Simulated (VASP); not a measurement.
Method: r2SCAN meta-GGA, VASP's PBE PAW potentials (set 64) (plane waves; VASP).

VASP ran on this input.

### POSCAR
```
GdS
1
    0.0000000000     2.7858417239     2.8415585584
    2.8415585584     0.0000000000     2.8415585584
    2.8415585584     2.7858417239     0.0000000000
Gd S
1 1
Direct
  0.0000000000   0.0000000000   0.0000000000
  0.5000000000   0.5000000000   0.5000000000
```

INCAR:
```
! general
SYSTEM  = GdS
PREC    = Accurate
ENCUT   = 480
LREAL   = .FALSE.
LASPH   = .TRUE.   ! aspherical one-centre terms

! electronic loop
EDIFF   = 1E-7
NELM    = 100   ! most electronic steps
ALGO    = Normal   ! blocked Davidson
LMAXMIX = 6   ! l cut-off of mixed one-centre charges
LMIXTAU = .TRUE.

! smearing
ISMEAR  = 1   ! Methfessel-Paxton
SIGMA   = 0.1   ! width (eV)

! functional
METAGGA = R2SCAN

! ions
IBRION  = 2   ! conjugate gradients
NSW     = 30
ISIF    = 2   ! forces and stress, cell fixed
EDIFFG  = -0.01   ! ionic stop

! output
LWAVE   = .FALSE.
LCHARG  = .FALSE.
```

### KPOINTS
```
Regular mesh
0
Gamma
  10 10 10
```

POTCAR, in this order: Gd_3 S (PBE.64 set). Program: vasp_std.

The resulting files:

OUTCAR:
```
 ion  position               nearest neighbor table
   1  0.000  0.000  0.000-   2 2.79   2 2.79   2 2.84   2 2.84   2 2.84   2 2.84
   2  0.500  0.500  0.500-   1 2.79   1 2.79   1 2.84   1 2.84   1 2.84   1 2.84
  LATTYP: Found a body centered tetragonal cell.
 ALAT       =     4.0185706516
 C/A-ratio  =     1.3864838847
 Subroutine PRICEL returns:
 Original cell was already a primitive cell.
 Subroutine GETGRP returns: Found 16 space group operations
The static configuration has the point symmetry D_4h.
The dynamic configuration has the point symmetry D_4h.
 Subroutine INISYM returns: Found 16 space group operations
 Subroutine IBZKPT returns following result:
 Found    102 irreducible k-points:

 Following reciprocal coordinates:
            Coordinates               Weight
  0.000000  0.000000  0.000000      1.000000
  0.100000  0.000000  0.000000      8.000000
  0.200000  0.000000  0.000000      8.000000
  0.300000  0.000000  0.000000      8.000000
  0.400000  0.000000 -0.000000      8.000000
  0.500000  0.000000  0.000000      4.000000
  0.100000  0.100000  0.000000      4.000000
  0.200000  0.100000  0.000000     16.000000
...
```

**OSZICAR**
```
       N       E                     dE             d eps       ncg     rms          rms(c)
DAV:   1     0.128680321432E+02    0.12868E+02   -0.67193E+03  2244   0.113E+03
DAV:   2    -0.422955208102E+02   -0.55164E+02   -0.50631E+02  2783   0.212E+02
DAV:   3    -0.456718615658E+02   -0.33763E+01   -0.32721E+01  3076   0.401E+01
DAV:   4    -0.457356988302E+02   -0.63837E-01   -0.62592E-01  3301   0.520E+00
DAV:   5    -0.457372403729E+02   -0.15415E-02   -0.15175E-02  3010   0.544E-01    0.227E+01
DAV:   6    -0.431474996103E+02    0.25897E+01   -0.12744E+00  2733   0.107E+01    0.136E+01
DAV:   7    -0.431886378449E+02   -0.41138E-01   -0.41188E-01  2744   0.626E+00    0.248E+00
DAV:   8    -0.431633004917E+02    0.25337E-01   -0.39560E-01  2539   0.750E+00    0.108E+00
DAV:   9    -0.431222161440E+02    0.41084E-01   -0.37425E-01  2722   0.526E+00    0.177E+00
DAV:  10    -0.431937070965E+02   -0.71491E-01   -0.10251E-01  2665   0.296E+00    0.388E-01
DAV:  11    -0.431945532946E+02   -0.84620E-03   -0.15593E-03  3261   0.334E-01    0.253E-01
DAV:  12    -0.431949912763E+02   -0.43798E-03   -0.38856E-04  2722   0.167E-01    0.168E-01
DAV:  13    -0.431950510068E+02   -0.59730E-04   -0.19406E-04  2871   0.148E-01    0.568E-02
DAV:  14    -0.431950558588E+02   -0.48520E-05   -0.10657E-04  2751   0.968E-02    0.142E-02
DAV:  15    -0.431950673226E+02   -0.11464E-04   -0.81537E-06  2877   0.324E-02    0.714E-03
DAV:  16    -0.431950628035E+02    0.45191E-05   -0.50051E-06  2828   0.178E-02    0.338E-03
DAV:  17    -0.431950692072E+02   -0.64037E-05   -0.35188E-06  2660   0.177E-02    0.154E-03
DAV:  18    -0.431950678868E+02    0.13204E-05   -0.13043E-07  2925   0.352E-03    0.993E-04
DAV:  19    -0.431950681521E+02   -0.26528E-06   -0.35870E-09  1560   0.725E-04    0.979E-04
DAV:  20    -0.431950680364E+02    0.11562E-06   -0.90125E-09  1473   0.102E-03    0.390E-04
DAV:  21    -0.431950683593E+02   -0.32282E-06   -0.28922E-09  1389   0.632E-04    0.188E-04
DAV:  22    -0.431950683044E+02    0.54885E-07   -0.82688E-10  1356   0.242E-04
   1 F= -.43195068E+02 E0= -.43195171E+02  d E =-.431951E+02
```

File OUTCAR:
```
------------------------ aborting loop because EDIFF is reached ----------------------------------------
  FORCE on cell =-STRESS in cart. coord.  units (eV):
  Direction    XX          YY          ZZ          XY          YZ          ZX
  --------------------------------------------------------------------------------------
  Total       -1.3144666     -0.4049815     -1.3144666      0.0000000     -0.0000000      0.0000000
  in kB      -46.8123551    -14.4226857    -46.8123551      0.0000000     -0.0000000      0.0000000
  external PRESSURE =     -36.0157986 kB  Pullay stress =       0.0000000 kB
  volume of cell :       44.99
      direct lattice vectors                 reciprocal lattice vectors
     0.000000000  2.785841724  2.841558558    -0.175959773  0.179478969  0.175959773
     2.841558558  0.000000000  2.841558558     0.175959773 -0.179478969  0.175959773
     2.841558558  2.785841724  0.000000000     0.175959773  0.179478969 -0.175959773
 POSITION                                       TOTAL-FORCE (eV/Angst)
 -----------------------------------------------------------------------------------
      0.00000      0.00000      0.00000         0.000000      0.000000      0.000000
      2.84156      2.78584      2.84156         0.000000      0.000000     -0.000000
 -----------------------------------------------------------------------------------
    total drift:                                0.000000      0.000000      0.000000
  FREE ENERGIE OF THE ION-ELECTRON SYSTEM (eV)
  ---------------------------------------------------
  free  energy   TOTEN  =       -43.1950683044 eV

  energy  without entropy=      -43.1953750189  energy(sigma->0) =      -43.19517054

 reached required accuracy - stopping structural energy minimisation
```
(Selected blocks of OUTCAR.)

File OUTCAR:
```
 val. band max:        6.4857512208   @ k =  -0.1000   0.1000   0.0000

 cond. band min:       6.4970301633   @ k =  -0.3000   0.5000   0.2000


 Fermi energy:         6.4939104099

 k-point     1 :       0.0000    0.0000    0.0000
  band No.  band energies     occupation
      1     -17.3078      2.00000
      2     -17.3078      2.00000
      3     -17.2980      2.00000
      4      -9.3029      2.00000
      5       2.6117      2.00000
      6       2.6117      2.00000
      7       2.6767      2.00000
      8       6.2305      2.00125
      9       6.2305      2.00125
     10       6.4192      1.95080
     11       7.1442     -0.00000

 k-point     2 :       0.1000    0.0000    0.0000
  band No.  band energies     occupation
      1     -17.3507      2.00000
      2     -17.3114      2.00000
      3     -17.3036      2.00000
      4      -9.1923      2.00000
      5       2.1292      2.00000
      6       2.3488      2.00000
      7       2.3862      2.00000
      8       6.3737      2.07075
      9       6.4404      1.77800
     10       6.5815     -0.01399
     11       7.5790     -0.00000

 k-point     3 :       0.2000    0.0000    0.0000
  band No.  band energies     occupation
      1     -17.4668      2.00000
      2     -17.3208      2.00000
      3     -17.3101      2.00000
      4      -8.8977      2.00000
      5       1.1192      2.00000
      6       1.8098      2.00000
      7       1.8279      2.00000
      8       6.6349     -0.06277
      9       6.9970     -0.00000
     10       7.0805     -0.00000
     11       8.7080      0.00000

 k-point     4 :       0.3000    0.0000    0.0000
  band No.  band energies     occupation
      1     -17.6037      2.00000
      2     -17.3324      2.00000
      3     -17.3179      2.00000
      4      -8.5185      2.00000
      5       0.1347      2.00000
      6       1.3031      2.00000
      7       1.3050      2.00000
      8       7.0973     -0.00000
      9       7.8340     -0.00000
...
```

The 4f electrons are frozen in the core of the lanthanide potential, so 4f levels, which can set the real gap, and their magnetism are missing.

The structure comes from a computed database's GdS entry (Fm-3m); how it stands against other phases isn't given here. This cell was strained or had an atom moved on purpose. The electron count is odd and the run is not spin-polarised, which forces a metal.
